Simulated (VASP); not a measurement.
These are PBE GGA, VASP's PBE PAW potentials (set 64) (plane waves; VASP) values and carry that method's errors.

Input for VASP

INCAR:
```
SYSTEM=Sr
PREC=Accurate; ENCUT=480; LREAL=.FALSE.
LASPH=.TRUE.
EDIFF=1E-7; NELM=100; ALGO=Normal
LMAXMIX=4
ISMEAR=0; SIGMA=0.05
GGA=PE
ISIF=2
LWAVE=.FALSE.; LCHARG=.FALSE.
```

**POSCAR**
```
Sr
1
    0.0000000000     3.0543666778     3.0092282540
    3.0092282540     0.0000000000     3.0092282540
    3.0092282540     3.0543666778     0.0000000000
Sr
1
Direct
  0.0000000000   0.0000000000   0.0000000000
```

### KPOINTS
```
Automatic mesh
0
Gamma
8 8 8
0 0 0
```

POTCAR, in this order: Sr_sv (PBE.64 set). Program: vasp_std.

Output

### OSZICAR
```
       N       E                     dE             d eps       ncg     rms          rms(c)
DAV:   1     0.348281863392E+02    0.34828E+02   -0.46818E+03  1062   0.904E+02
DAV:   2    -0.107741230218E+00   -0.34936E+02   -0.34398E+02  1190   0.158E+02
DAV:   3    -0.159293630410E+01   -0.14852E+01   -0.14648E+01  1594   0.272E+01
DAV:   4    -0.163983970057E+01   -0.46903E-01   -0.46879E-01  1497   0.443E+00
DAV:   5    -0.164109634327E+01   -0.12566E-02   -0.12562E-02  1698   0.436E-01    0.109E+01
DAV:   6    -0.164199306590E+01   -0.89672E-03   -0.63726E-03  1356   0.110E+00    0.615E+00
DAV:   7    -0.164253099422E+01   -0.53793E-03   -0.11180E-02  1257   0.145E+00    0.289E-01
DAV:   8    -0.164251987905E+01    0.11115E-04   -0.17278E-03  1650   0.259E-01    0.123E-01
DAV:   9    -0.164253834247E+01   -0.18463E-04   -0.24804E-05  1469   0.567E-02    0.346E-02
DAV:  10    -0.164255176753E+01   -0.13425E-04   -0.89466E-06  1341   0.309E-02    0.338E-02
DAV:  11    -0.164255113094E+01    0.63659E-06   -0.50041E-07  1519   0.723E-03    0.109E-02
DAV:  12    -0.164255047272E+01    0.65822E-06   -0.23606E-07  1395   0.394E-03    0.383E-03
DAV:  13    -0.164255055813E+01   -0.85407E-07   -0.97993E-09   716   0.107E-03
   1 F= -.16425506E+01 E0= -.16419717E+01  d E =-.115772E-02
```

File OUTCAR:
```
------------------------ aborting loop because EDIFF is reached ----------------------------------------
  FORCE on cell =-STRESS in cart. coord.  units (eV):
  Direction    XX          YY          ZZ          XY          YZ          ZX
  --------------------------------------------------------------------------------------
  Total       -0.0495234     -0.0876105     -0.0495234     -0.0000000      0.0000000      0.0000000
  in kB       -1.4343634     -2.5374949     -1.4343634     -0.0000000      0.0000000      0.0000000
  external PRESSURE =      -1.8020739 kB  Pullay stress =       0.0000000 kB
  volume of cell :       55.32
      direct lattice vectors                 reciprocal lattice vectors
     0.000000000  3.054366678  3.009228254    -0.166155558  0.163700057  0.166155558
     3.009228254  0.000000000  3.009228254     0.166155558 -0.163700057  0.166155558
     3.009228254  3.054366678  0.000000000     0.166155558  0.163700057 -0.166155558
 POSITION                                       TOTAL-FORCE (eV/Angst)
 -----------------------------------------------------------------------------------
      0.00000      0.00000      0.00000         0.000000      0.000000      0.000000
 -----------------------------------------------------------------------------------
    total drift:                                0.000000      0.000000      0.000000
  FREE ENERGIE OF THE ION-ELECTRON SYSTEM (eV)
  ---------------------------------------------------
  free  energy   TOTEN  =        -1.6425505581 eV

  energy  without entropy=       -1.6413928358  energy(sigma->0) =       -1.64197170
```
(Selected blocks of OUTCAR.)

The compound is Sr in the fcc structure. This cell was strained or had an atom moved on purpose.
